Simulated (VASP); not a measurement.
All values below come from PBEsol GGA, VASP's PBE PAW potentials (set 64) (plane waves; VASP 6.6.1).

A VASP calculation is set up with these files.

### INCAR
```
SYSTEM  =  SiC
PREC  =  Accurate; ENCUT  =  520; LREAL  =  .FALSE.
LASPH  =  .TRUE.
EDIFF  =  1E-6; NELM  =  100; ALGO  =  Normal
ISMEAR  =  0; SIGMA  =  0.05
GGA  =  PS
IBRION  =  2; NSW  =  60; ISIF  =  3
EDIFFG  =  -0.02
LWAVE  =  .FALSE.; LCHARG  =  .FALSE.
```

### KPOINTS
```
Automatic mesh
0
Gamma
8 8 4
0 0 0
```

File POSCAR:
```
SiC
1
    3.0775150574     0.0000000000     0.0000000000
   -1.5387575287     2.6652057742     0.0000000000
    0.0000000000     0.0000000000     5.0502915188
Si C
2 2
Direct
  0.3333330000   0.6666670000   0.9993495946
  0.6666670000   0.3333330000   0.4993495946
  0.3333330000   0.6666670000   0.3756504054
  0.6666670000   0.3333330000   0.8756504054
```

POTCAR, in this order: Si C (PBE.64 set). Program: vasp_std.

**Question.** Estimate the energy per atom (σ→0).

**Answer.** 
```
Item                           Result
---------------------  --------------
energy per atom (σ→0)  -7.955 eV/atom
```

OSZICAR:
```
...
DAV:   5    -0.318214393008E+02    0.16154E-07   -0.68380E-07   468   0.754E-03
   2 F= -.31821439E+02 E0= -.31821439E+02  d E =0.241120E-04
       N       E                     dE             d eps       ncg     rms          rms(c)
DAV:   1    -0.318215782720E+02   -0.13896E-03   -0.81167E-03   792   0.782E-01    0.374E-02
DAV:   2    -0.318215679875E+02    0.10284E-04   -0.16524E-04   920   0.112E-01    0.183E-02
DAV:   3    -0.318215556474E+02    0.12340E-04   -0.18847E-05   876   0.404E-02    0.483E-03
DAV:   4    -0.318215555949E+02    0.52515E-07   -0.56859E-06   776   0.173E-02
   3 F= -.31821556E+02 E0= -.31821556E+02  d E =-.921821E-04
```

The structure was generated: SiC was put into the wurtzite type (P6_3mc), which need not be its known phase. This run relaxes it. Symmetry was kept, so distortions that lower it aren't found. The start is the result of an earlier pass.
